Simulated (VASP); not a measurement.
Input:

```xyz
10
Lattice="2.8686 0.0000 0.0000 0.0000 4.0569 0.0000 0.0000 0.0000 24.9291" Properties=species:S:1:pos:R:3 pbc="T T T"
Al     1.4343     4.0569     8.3616
Al     1.4343     2.0284    10.4614
Al     1.4343     0.0000    12.4645
Al     1.4343     2.0284    14.4677
Al     1.4343     4.0569    16.5675
Fe     0.0000     2.0284     8.4591
Fe     0.0000     0.0000    10.4283
Fe     0.0000     2.0284    12.4645
Fe     0.0000     0.0000    14.5008
Fe     0.0000     2.0284    16.4700
```

The numbers are results of PBE GGA, VASP's PBE PAW potentials (set 64) (plane waves; VASP), not measurements. Run with PREC = Normal, 400 eV cut-off, 10×7×1 Γ-centred mesh, first-order Methfessel-Paxton smearing of 0.10 eV, potentials Al Fe.

Q: What does the run give for the energy per atom (σ→0), band gap (on the k-mesh) with the smallest direct gap where there is one?

A: 
```json
{
  "band gap (on the k-mesh)": "none (metal, semimetal or under 0.01 eV)",
  "energy per atom (σ→0)": "-5.965 eV/atom"
}
```

The cell is a thin slab with vacuum, built from FeAl (CsCl type): (110) face. The run is not spin-polarised, so no magnetic state was tried.
